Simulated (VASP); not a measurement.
Input:

```
LiH
1.0
    0.00000     2.06684     2.06684
    2.06684     0.00000     2.06684
    2.06684     2.06684     0.00000
Li H
1 1
Direct
  0.00000   0.00000   0.00000
  0.50000   0.50000   0.50000
```

All values below come from G0W0 on PBE orbitals, VASP's PBE PAW potentials (set 64) (plane waves; VASP). Run with PREC = Normal, 500 eV cut-off, 4×4×4 Γ-centred mesh, Gaussian smearing of 0.010 eV, potentials Li_sv_GW H_GW.

The mesh is coarse and the basis finite, so the quasiparticle values are not converged.

NBANDS = 160, ENCUTGW = 200 eV, NOMEGA = 64. The PBE levels (eV) that the step starts from are:

```csv
state,KS energy,filling
"k1 (0.00, 0.00, 0.00), band 1",-45.21,2
"k1 (0.00, 0.00, 0.00), band 2",-5.91,2
"k1 (0.00, 0.00, 0.00), band 3",14.12,0
"k1 (0.00, 0.00, 0.00), band 4",16.13,0
"k1 (0.00, 0.00, 0.00), band 5",16.13,0
"k1 (0.00, 0.00, 0.00), band 6",16.13,0
"k4 (0.25, 0.25, 0.00), band 1",-45.19,2
"k4 (0.25, 0.25, 0.00), band 2",-4.44,2
"k4 (0.25, 0.25, 0.00), band 3",9.03,0
"k4 (0.25, 0.25, 0.00), band 4",11.62,0
"k4 (0.25, 0.25, 0.00), band 5",11.62,0
"k4 (0.25, 0.25, 0.00), band 6",14.79,0
"k7 (0.50, 0.50, 0.00), band 1",-45.17,2
"k7 (0.50, 0.50, 0.00), band 2",-0.81,2
"k7 (0.50, 0.50, 0.00), band 3",2.21,0
"k7 (0.50, 0.50, 0.00), band 4",9.54,0
"k7 (0.50, 0.50, 0.00), band 5",9.54,0
"k7 (0.50, 0.50, 0.00), band 6",12.60,0
```

Q: Give the quasiparticle energies and renormalisation factors Z.

A: 
```
state                          QP energy (eV)     Z
-----------------------------  --------------  ----
k1 (0.00, 0.00, 0.00), band 1          -52.51  0.72
k1 (0.00, 0.00, 0.00), band 2           -7.45  0.68
k1 (0.00, 0.00, 0.00), band 3           14.71  0.72
k1 (0.00, 0.00, 0.00), band 4           16.95  0.74
k1 (0.00, 0.00, 0.00), band 5           16.95  0.74
k1 (0.00, 0.00, 0.00), band 6           16.95  0.74
k4 (0.25, 0.25, 0.00), band 1          -52.55  0.72
k4 (0.25, 0.25, 0.00), band 2           -5.91  0.70
k4 (0.25, 0.25, 0.00), band 3            9.58  0.73
k4 (0.25, 0.25, 0.00), band 4           12.26  0.74
k4 (0.25, 0.25, 0.00), band 5           12.26  0.74
k4 (0.25, 0.25, 0.00), band 6           14.95  0.80
k7 (0.50, 0.50, 0.00), band 1          -52.63  0.73
k7 (0.50, 0.50, 0.00), band 2           -2.21  0.75
k7 (0.50, 0.50, 0.00), band 3            2.65  0.77
k7 (0.50, 0.50, 0.00), band 4           10.20  0.75
k7 (0.50, 0.50, 0.00), band 5           10.20  0.75
k7 (0.50, 0.50, 0.00), band 6           12.68  0.77
```
On the mesh the gap opens from 3.03 to 4.86 eV.

The compound is LiH in the rock salt structure. This cell is one point of a volume scan, at 1.04 of the reference volume. The k-mesh is coarse (spacing up to 0.66 per Å, 2π included), so the numbers may not be converged in it.
